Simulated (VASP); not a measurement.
VASP runs on AlRu (space group Pm-3m) share one base input (PBE GGA, plane waves, VASP's PBE PAW potentials (set 64)) and change the settings named in each case.

File KPOINTS:
```
kpoints
0
gamma
 9 9 9
0 0 0
```

**INCAR**
```
! general
SYSTEM  = AlRu
PREC    = Accurate
ENCUT   = 300
LREAL   = .False.
LASPH   = .True.

! electronic loop
EDIFF   = 1E-6
NELM    = 100
ALGO    = Normal
LMAXMIX = 4

! smearing
ISMEAR  = 1
SIGMA   = 0.272

! functional
GGA     = PE

! ions
ISIF    = 2

! output
LWAVE   = .False.
LCHARG  = .False.
```

File POSCAR:
```
AlRu
1
    2.9825000000     0.0000000000     0.0000000000
    0.0000000000     2.9825000000     0.0000000000
    0.0000000000     0.0000000000     2.9825000000
Al Ru
1 1
Direct
  0.0000000000   0.0000000000   0.0000000000
  0.5000000000   0.5000000000   0.5000000000
```

POTCAR, in this order: Al Ru_pv (PBE.64 set). Program: vasp_std.

| change | E (eV/atom) | P (GPa) | −TS (eV) |
|---|---|---|---|
| base run | -7.1209 | 4.11 | -0.0029 |
| ISYM = 0 | -7.1209 | 4.11 | -0.0029 |
| KPOINTS 12×12×12 Γ-centred mesh | -7.1259 | 4.03 | 0.0015 |
| ENCUT = 525 | -7.1235 | 4.48 | -0.0030 |
| IVDW = 11 | -7.5337 | -2.52 | -0.0029 |
| EDIFF = 1E-06 | -7.1209 | 4.11 | -0.0029 |
| KPOINTS 9×9×9 Γ-centred mesh shifted by (0, 0, 0.5) | -7.1242 | 4.08 | 0.0009 |
| GGA_COMPAT = .FALSE., LNONCOLLINEAR = .TRUE., LSORBIT = .TRUE., MAGMOM = 0.0 0.0 0.0 0.0 0.0 0.0, program vasp_ncl | … | … | … |

Task: Fill in the missing entries.

Result: 
- GGA_COMPAT = .FALSE., LNONCOLLINEAR = .TRUE., LSORBIT = .TRUE., MAGMOM = 0.0 0.0 0.0 0.0 0.0 0.0, program vasp_ncl, E (eV/atom): -7.1882
- GGA_COMPAT = .FALSE., LNONCOLLINEAR = .TRUE., LSORBIT = .TRUE., MAGMOM = 0.0 0.0 0.0 0.0 0.0 0.0, program vasp_ncl, P (GPa): 4.17
- GGA_COMPAT = .FALSE., LNONCOLLINEAR = .TRUE., LSORBIT = .TRUE., MAGMOM = 0.0 0.0 0.0 0.0 0.0 0.0, program vasp_ncl, −TS (eV): -0.0017

Energies of different potentials or functionals have different zeros.

The structure comes from a computed database's AlRu entry; how it stands against other phases isn't given here. The cell was not relaxed at this level. The electron count is odd and the run is not spin-polarised, which forces a metal.
